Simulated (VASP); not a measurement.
A VASP calculation is set up with these files.

### KPOINTS
```
Automatic mesh
0
Gamma
6 6 6
0 0 0
```

### POSCAR
```
KCl
1
    0.0000000000     3.2079000000     3.2079000000
    3.2079000000     0.0000000000     3.2079000000
    3.2079000000     3.2079000000     0.0000000000
K Cl
1 1
Direct
  0.0000000000   0.0000000000   0.0000000000
  0.5000000000   0.5000000000   0.5000000000
```

### INCAR
```
SYSTEM = KCl
PREC = Accurate
ENCUT = 400
EDIFF = 1E-6
NELM = 100
ALGO = Normal
LREAL = .FALSE.
LASPH = .TRUE.
ISMEAR = 0
SIGMA = 0.05
LWAVE = .FALSE.
LCHARG = .FALSE.
ISIF = 2
METAGGA = R2SCAN
LEPSILON = .TRUE.
```

POTCAR, in this order: K_sv Cl (PBE.64 set). Program: vasp_std.

The run stops with an error.

Q: Read the input files: what went wrong, and how is it fixed?

A: The cause: LEPSILON was set with a meta-GGA. VASP stops with an error: You have switched on METAGGA and linear-response routines. This combination is currently not supported. If you have selected LEPSILON=.TRUE., you can try using LCALCEPS=.TRUE. instead. In all other cases, VASP will stop. SOOO sorry... ----> I REFUSE TO CONTINUE WITH THIS SICK JOB ... BYE!!! <---- To mend it, use a GGA with LEPSILON, or finite fields (LCALCEPS) with the meta-GGA. The plain static run on this cell (PBE GGA, plane waves, VASP's PBE PAW potentials (set 64)) converges, and its OSZICAR ends with
```
   1 F= -.68103132E+01 E0= -.68103132E+01  d E =-.775931E-16
```

The compound is KCl in the rock salt structure. The cell was not relaxed at this level.
